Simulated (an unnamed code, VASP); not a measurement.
# Cross-check of Ta32Cu55 (Cu(111) on Ta(110), film 8.4 A thick) between VASP and the unnamed code, part 2 of 2

One calculation is typed for both programs; each brings its own data sets. How far apart do they land? Of the first pair: The structure shown is the start of the unnamed-code relaxation below; VASP solves that cell, so the two are compared at the walk's first step.

VASP 6.6.1 and the unnamed code.

So far: Starting point; the unnamed code: relaxation, PBE.

**3. VASP: single point, PBE, start cell, pair 1**

Level of this step: PBE; plane waves and PAW (Ta_pv, Cu) (VASP).

The same cell, functional, mesh and smearing now go to VASP, with its own data sets.

Lines of VASP's logs that name or quote its potential files are left out.

Contents of INCAR:

```
SYSTEM = Ta32Cu55
PREC = Accurate
ENCUT = 520
EDIFF = 1E-06
NELM = 120
ISMEAR = -1
SIGMA = 0.1
LREAL = Auto
ALGO = Normal
GGA = PE
NBANDS = 560
LASPH = .TRUE.
LORBIT = 11
LWAVE = .FALSE.
LCHARG = .FALSE.
ISIF = 2
GGA_COMPAT = .FALSE.
KPAR = 4
```

Contents of POSCAR:

```
Ta32Cu55
1.0
    6.6400000000      0.0000000000      0.0000000000
    0.0000000000      9.3903800000      0.0000000000
    0.0000000000      0.0000000000     31.6874600000
Ta Cu
32 55
Direct
    0.0013253012      0.4992982180      0.2224413064
    0.2492469880      0.5002353472      0.2959909062
    0.9959939759      0.4997561334      0.3693606240
    0.2432379518      0.4978392781      0.4431311314
    0.2489156627      0.7512901501      0.2198598436
    0.4978915663      0.7524509125      0.2961707881
    0.2466566265      0.7493093996      0.3696288690
    0.4994126506      0.7517161180      0.4426987837
    0.0029969880      0.0015228351      0.2209391349
    0.2489156627      0.0000106492      0.2949305498
    0.9973042169      0.9997571983      0.3687294595
    0.2505271084      0.0014163431      0.4414206756
    0.2506024096      0.2528438679      0.2208507719
    0.5046987952      0.2493509315      0.2946907073
    0.2476355422      0.2497981977      0.3682403070
    0.4916415663      0.2481901691      0.4420392168
    0.4989909639      0.4997880810      0.2218006745
    0.7506626506      0.4972109755      0.2945613186
    0.4975602410      0.5007571579      0.3693606240
    0.7401656627      0.5010553354      0.4429607170
    0.7486897590      0.7520675415      0.2207592530
    0.9975150602      0.7512049566      0.2949999779
    0.7480873494      0.7497247183      0.3694205847
    0.0007680723      0.7487875890      0.4432605201
    0.5054969880      0.9990862990      0.2201691142
    0.7457831325      0.0018636094      0.2948705892
    0.4974246988      0.9996081096      0.3685211753
    0.7475301205      0.0003833711      0.4419887236
    0.7530722892      0.2522581621      0.2204594499
    0.9993524096      0.2483818546      0.2945392278
    0.7471686747      0.2508844158      0.3688998740
    0.9936295181      0.2496491090      0.4413196892
    0.9208433735      0.7524402633      0.5228408967
    0.8772590361      0.9118054860      0.5833001446
    0.7366716867      0.7889670067      0.6494998337
    0.9569427711      0.7600863863      0.7148285158
    0.9051957831      0.9133602687      0.7799489135
    0.2045481928      0.5809243076      0.5209095333
    0.1516265060      0.7273507568      0.5853892991
    0.0095331325      0.6056410923      0.6505286318
    0.2298493976      0.5775485124      0.7152387727
    0.1793373494      0.7315997862      0.7807189342
    0.5710090361      0.6552450487      0.5191990775
    0.5121385542      0.8137902832      0.5833190795
    0.3737198795      0.6968834062      0.6499290256
    0.5937048193      0.6686843344      0.7151188514
    0.5424548193      0.8225971686      0.7802992098
    0.8556174699      0.4783512488      0.5207485863
    0.7861445783      0.6311778650      0.5862413712
    0.6443975904      0.5129824352      0.6503298150
    0.8649397590      0.4857950370      0.7153397590
    0.8160391566      0.6404639642      0.7811007888
    0.1324246988      0.3071547690      0.5163493698
    0.0643674699      0.4516111169      0.5852188847
    0.9156626506      0.3321803803      0.6487392805
    0.1356927711      0.3037257278      0.7142604677
    0.0878162651      0.4576492112      0.7810092699
    0.4846536145      0.3981095547      0.5146389139
    0.4249849398      0.5409898215      0.5847707579
    0.2809638554      0.4228476377      0.6497901694
    0.4998192771      0.3947870054      0.7149989302
    0.4518072289      0.5490938599      0.7811291912
    0.7496536145      0.2118551113      0.5111990674
    0.6965060241      0.3591441454      0.5824512283
    0.5517168675      0.2420988288      0.6481112718
    0.7713253012      0.2138784586      0.7138186526
    0.7228765060      0.3663962481      0.7807410250
    0.0095632530      0.0237796553      0.5111895999
    0.9707078313      0.1807914057      0.5789892910
    0.8255271084      0.0631923309      0.6476315868
    0.0450000000      0.0332041941      0.7135409402
    0.9945632530      0.1849658906      0.7798794854
    0.3841265060      0.1155970259      0.5156393097
    0.3368524096      0.2709581508      0.5819494526
    0.1878313253      0.1516019586      0.6470509154
    0.4081024096      0.1229236730      0.7132884744
    0.3584638554      0.2751113373      0.7802203143
    0.6420632530      0.9255323001      0.5180692930
    0.6073493976      0.0915511406      0.5804188786
    0.4628463855      0.9708020336      0.6474990422
    0.6823945783      0.9423047843      0.7136987313
    0.6312951807      0.0942773349      0.7795891498
    0.2841566265      0.8405517136      0.5138310234
    0.2406024096      0.9969351613      0.5804504369
    0.0999548193      0.8809867119      0.6489096949
    0.3198192771      0.8512435067      0.7142289095
    0.2681325301      0.0040573438      0.7795891498
```

Contents of KPOINTS:

```
Automatic mesh
0
Gamma
3 2 1
0 0 0
```

Potentials, in the order of the species: Ta_pv and Cu (PBE family, release 64).

Run with:

```bash
> mpirun -np 8 vasp_std
```

Numbers of over 12 decimals in the logs are rounded to 6 here.

The program printed:

```text
[banner, memory and clock lines left out]
running    8 mpi-ranks, on    1 nodes
[...]
|                                                                             |
|           W    W    AA    RRRRR   N    N  II  N    N   GGGG   !!!           |
|           W    W   A  A   R    R  NN   N  II  NN   N  G    G  !!!           |
|           W    W  A    A  R    R  N N  N  II  N N  N  G       !!!           |
|           W WW W  AAAAAA  RRRRR   N  N N  II  N  N N  G  GGG   !            |
|           WW  WW  A    A  R   R   N   NN  II  N   NN  G    G                |
|           W    W  A    A  R    R  N    N  II  N    N   GGGG   !!!           |
|                                                                             |
|     For optimal performance we recommend to set                             |
|       NCORE = 2 up to number-of-cores-per-socket                            |
|     NCORE specifies how many cores store one orbital (NPAR=cpu/NCORE).      |
|     This setting can greatly improve the performance of VASP for DFT.       |
|     The default, NCORE=1 might be grossly inefficient on modern             |
|     multi-core architectures or massively parallel machines. Do your        |
|     Unfortunately you need to use the default for GW and RPA                |
|     calculations (for HF NCORE is supported but not extensively tested      |
|     yet).                                                                   |
|                                                                             |

 LDA part: xc-table for (Slater+PW92), standard interpolation
 POSCAR, INCAR and KPOINTS ok, starting setup
[...]
entering main loop
       N       E                     dE             d eps       ncg     rms          rms(c)
DAV:   1     0.124704127383E+05    0.12470E+05   -0.42172E+05  4552   0.224E+03
DAV:   2     0.167701215216E+04   -0.10793E+05   -0.10436E+05  4480   0.630E+02
DAV:   3    -0.304322037785E+03   -0.19813E+04   -0.18443E+04  4480   0.284E+02
DAV:   4    -0.636211411790E+03   -0.33189E+03   -0.27447E+03  6992   0.108E+02
[...]
DAV:  43    -0.566705471797E+03   -0.16680E-05   -0.19287E-07  2696   0.186E-03    0.666E-04
DAV:  44    -0.566705472942E+03   -0.11447E-05   -0.13061E-07  2680   0.117E-03    0.504E-04
DAV:  45    -0.566705473750E+03   -0.80782E-06   -0.10232E-07  2712   0.108E-03
   1 F= -.56670547E+03 E0= -.56573681E+03  d E =-.193733E+01
```

OUTCAR, selected parts (step 3):

```text
  FREE ENERGIE OF THE ION-ELECTRON SYSTEM (eV)
  ---------------------------------------------------
  free  energy   TOTEN  =      -566.7054737497 eV

  energy  without entropy=     -564.7681414092  energy(sigma->0) =     -565.73680758
```

**4. Differences**

Known differences besides the potentials themselves: the data sets hold 1461 valence electrons in the unnamed code (on its default PAW (the set named soft_2) files) and 957 in VASP; the cutoff is 420 eV in the unnamed code and 520 eV in VASP (PREC = Accurate, projectors in real space). Total energies have different zeros and are not compared.

Forces on 10 of the 87 atoms, those with the largest forces and the largest differences (eV/Å; atoms numbered as in POSCAR):

```
atom         unnamed x, y, z            VASP x, y, z
 Ta4   0.265, -0.103, -0.100   0.262, -0.099, -0.133
 Ta5     0.112, 0.044, 0.769     0.111, 0.045, 0.768
 Ta6   0.034, -0.238, -0.746   0.034, -0.237, -0.754
Ta14   -0.410, 0.122, -0.389   -0.411, 0.122, -0.395
Ta20  -0.218, -0.220, -0.051  -0.214, -0.216, -0.084
Ta21    0.023, -0.051, 0.594    0.023, -0.049, 0.594
Ta24     0.239, 0.233, 0.011    0.233, 0.230, -0.023
Ta25    -0.268, 0.065, 0.520    -0.269, 0.064, 0.520
Ta26   0.307, -0.325, -0.415   0.306, -0.327, -0.421
Ta29   -0.035, -0.102, 0.509   -0.034, -0.101, 0.508
```

The forces differ by 7.1 meV/Å r.m.s., which is 4.7 % of the r.m.s. force of 0.153 eV/Å (both taken over all components). Where the cell holds vacuum, a pressure given here is an average over it and none of the material.

**5. The unnamed code: relaxation, PBE**

This run makes the geometry at which the two programs are then compared.

The structure compared here is the end of the unnamed-code relaxation.

This is the run of step 2 again, met here at its other cell.

**6. VASP: single point, PBE, relaxed atoms in a fixed cell, pair 2**

The same cell, functional, mesh and smearing now go to VASP, with its own data sets.

INCAR is that of step 3.

Contents of POSCAR:

```
Ta32Cu55
1.0
    6.6400000000      0.0000000000      0.0000000000
    0.0000000000      9.3903800000      0.0000000000
    0.0000000000      0.0000000000     31.6874600000
Ta Cu
32 55
Direct
    0.0013300000      0.4993000000      0.2224400000
    0.2492400000      0.5002300000      0.2959900000
    0.9973800000      0.4996500000      0.3694800000
    0.2523800000      0.4945600000      0.4423300000
    0.2489200000      0.7512900000      0.2198600000
    0.4978900000      0.7524500000      0.2961700000
    0.2473500000      0.7495000000      0.3688000000
    0.4943500000      0.7546200000      0.4418400000
    0.0030000000      0.0015200000      0.2209400000
    0.2489100000      0.0000100000      0.2949300000
    0.9982900000      0.9999200000      0.3678500000
    0.2471800000      0.0028000000      0.4408500000
    0.2506000000      0.2528400000      0.2208500000
    0.5047000000      0.2493500000      0.2946900000
    0.2475300000      0.2496800000      0.3684800000
    0.4978300000      0.2467400000      0.4411000000
    0.4989900000      0.4997900000      0.2218000000
    0.7506700000      0.4972100000      0.2945600000
    0.4990700000      0.5002400000      0.3686900000
    0.7344800000      0.5007000000      0.4419700000
    0.7486900000      0.7520700000      0.2207600000
    0.9975200000      0.7512100000      0.2950000000
    0.7496900000      0.7507100000      0.3697300000
    0.0114500000      0.7497600000      0.4426400000
    0.5054900000      0.9990900000      0.2201700000
    0.7457900000      0.0018600000      0.2948700000
    0.4987300000      0.0001300000      0.3685800000
    0.7558300000      0.0010100000      0.4410600000
    0.7530700000      0.2522600000      0.2204600000
    0.9993500000      0.2483800000      0.2945400000
    0.7486300000      0.2500600000      0.3679900000
    0.9894400000      0.2501700000      0.4408000000
    0.9091500000      0.7529000000      0.5208300000
    0.8784500000      0.9112400000      0.5830900000
    0.7381700000      0.7890700000      0.6494400000
    0.9633800000      0.7603800000      0.7155000000
    0.9130400000      0.9129600000      0.7805000000
    0.2015000000      0.5824200000      0.5195600000
    0.1499700000      0.7277800000      0.5849100000
    0.0104800000      0.6058200000      0.6505300000
    0.2357500000      0.5778100000      0.7160200000
    0.1864400000      0.7312500000      0.7809700000
    0.5707400000      0.6527100000      0.5176800000
    0.5141300000      0.8126600000      0.5834300000
    0.3736500000      0.6974400000      0.6500700000
    0.5996000000      0.6692400000      0.7156000000
    0.5499600000      0.8222900000      0.7806000000
    0.8642600000      0.4765700000      0.5183500000
    0.7889700000      0.6293300000      0.5855100000
    0.6454700000      0.5140000000      0.6503300000
    0.8714500000      0.4864100000      0.7158200000
    0.8228000000      0.6399700000      0.7809900000
    0.1391700000      0.3038000000      0.5152300000
    0.0675800000      0.4504900000      0.5848000000
    0.9180500000      0.3328600000      0.6490500000
    0.1432200000      0.3045000000      0.7152900000
    0.0947800000      0.4573400000      0.7811000000
    0.4871500000      0.3997300000      0.5141100000
    0.4253100000      0.5418300000      0.5844600000
    0.2829300000      0.4234500000      0.6502800000
    0.5073800000      0.3956800000      0.7158800000
    0.4588900000      0.5489700000      0.7812900000
    0.7494100000      0.2111600000      0.5110800000
    0.7002700000      0.3602000000      0.5821300000
    0.5554900000      0.2430600000      0.6489000000
    0.7797400000      0.2145900000      0.7150700000
    0.7306500000      0.3665500000      0.7811000000
    0.0087300000      0.0224000000      0.5110900000
    0.9739800000      0.1807300000      0.5797700000
    0.8285800000      0.0634400000      0.6483100000
    0.0529500000      0.0335700000      0.7147800000
    0.0027700000      0.1848200000      0.7806800000
    0.3856800000      0.1143500000      0.5151100000
    0.3405700000      0.2709300000      0.5824900000
    0.1910900000      0.1523600000      0.6480200000
    0.4162000000      0.1235200000      0.7146300000
    0.3667000000      0.2753000000      0.7807800000
    0.6345700000      0.9257700000      0.5164000000
    0.6099000000      0.0905700000      0.5812700000
    0.4650300000      0.9712700000      0.6482200000
    0.6900400000      0.9424700000      0.7146900000
    0.6395600000      0.0941500000      0.7803700000
    0.2786200000      0.8375100000      0.5135500000
    0.2432700000      0.9971900000      0.5811400000
    0.1011100000      0.8814000000      0.6493100000
    0.3267600000      0.8516900000      0.7150400000
    0.2761400000      0.0036200000      0.7804100000
```

KPOINTS is that of step 3.

Run with:

```bash
> mpirun -np 8 vasp_std
```

The program printed:

```text
[banner, memory and clock lines left out]
running    8 mpi-ranks, on    1 nodes
[...]
[... a notice as in an earlier step ...]

 LDA part: xc-table for (Slater+PW92), standard interpolation
 POSCAR, INCAR and KPOINTS ok, starting setup
[...]
entering main loop
       N       E                     dE             d eps       ncg     rms          rms(c)
DAV:   1     0.124912883750E+05    0.12491E+05   -0.42165E+05  4544   0.224E+03
DAV:   2     0.168173677720E+04   -0.10810E+05   -0.10450E+05  4480   0.630E+02
DAV:   3    -0.304527939354E+03   -0.19863E+04   -0.18499E+04  4496   0.284E+02
DAV:   4    -0.636322436689E+03   -0.33179E+03   -0.27485E+03  6984   0.108E+02
[...]
DAV:  42    -0.566859879766E+03   -0.54982E-05   -0.42665E-07  2976   0.371E-03    0.181E-03
DAV:  43    -0.566859881112E+03   -0.13468E-05   -0.37150E-07  2728   0.257E-03    0.745E-04
DAV:  44    -0.566859881455E+03   -0.34245E-06   -0.28617E-07  2456   0.152E-03
   1 F= -.56685988E+03 E0= -.56590255E+03  d E =-.191467E+01
```

Parts of OUTCAR (step 6):

```text
  FREE ENERGIE OF THE ION-ELECTRON SYSTEM (eV)
  ---------------------------------------------------
  free  energy   TOTEN  =      -566.8598814549 eV

  energy  without entropy=     -564.9452133290  energy(sigma->0) =     -565.90254739
```

**7. Side by side**

What differs besides the data sets and the points named for the pairs above, as far as they apply: the data sets hold 1461 valence electrons in the unnamed code (on its default PAW (the set named soft_2) files) and 957 in VASP. Total energies have different zeros and are not compared.

Forces on 10 of the 87 atoms, those with the largest forces and the largest differences (eV/Å; atoms numbered as in POSCAR):

```
atom        unnamed x, y, z           VASP x, y, z
 Ta2  0.051, -0.030, -0.553  0.051, -0.030, -0.561
 Ta5    0.108, 0.038, 0.768    0.107, 0.039, 0.767
 Ta6  0.083, -0.228, -0.797  0.083, -0.227, -0.806
Ta14  -0.434, 0.114, -0.455  -0.436, 0.115, -0.462
Ta20  -0.001, 0.002, -0.002   0.000, 0.003, -0.036
Ta21   0.022, -0.053, 0.592   0.022, -0.052, 0.591
Ta24   -0.003, 0.003, 0.000  -0.003, 0.001, -0.032
Ta25   -0.269, 0.064, 0.514   -0.270, 0.063, 0.512
Ta26  0.297, -0.324, -0.495  0.295, -0.326, -0.502
Ta32   -0.004, 0.001, 0.001  -0.006, 0.003, -0.031
```

The forces differ by 7.2 meV/Å r.m.s., which is 5.2 % of the r.m.s. force of 0.138 eV/Å (both taken over all components). Where the cell holds vacuum, a pressure given here is an average over it and none of the material.

**8. Summary of results**

| Quantity | Value |
| --- | --- |
| r.m.s. force difference (single point, PBE, start cell, pair 1) | 7.1 meV/Å |
| r.m.s. force difference (single point, PBE, relaxed atoms in a fixed cell, pair 2) | 7.2 meV/Å |

What this shows: The r.m.s. force difference is 7.2 meV/Å (single point, PBE, relaxed atoms in a fixed cell, pair 2), within the 12 meV/Å picked in this series as the mark of a large difference. The data sets hold unlike numbers of valence electrons (1461 in the unnamed code and 957 in VASP), so part of the differences may come from the potentials. Such differences can come from data sets, numerical settings and the points named under the comparisons, not from the functional's error against experiment.

[Lines on the potential files, build, host, timing and source positions are cut from VASP's logs without a mark.]

[Logs are printed without paths, hosts, clocks, repeated set-up lines and the standing remarks that a program may print on its own settings, such as how far it seeks lower states.]

[Hosts, paths, dates, database ids (printed as entryN), source tags and the programs' standing remarks are cut or masked in the printed files.]

[VASP runs that did not converge can be left out without a line of their own.]
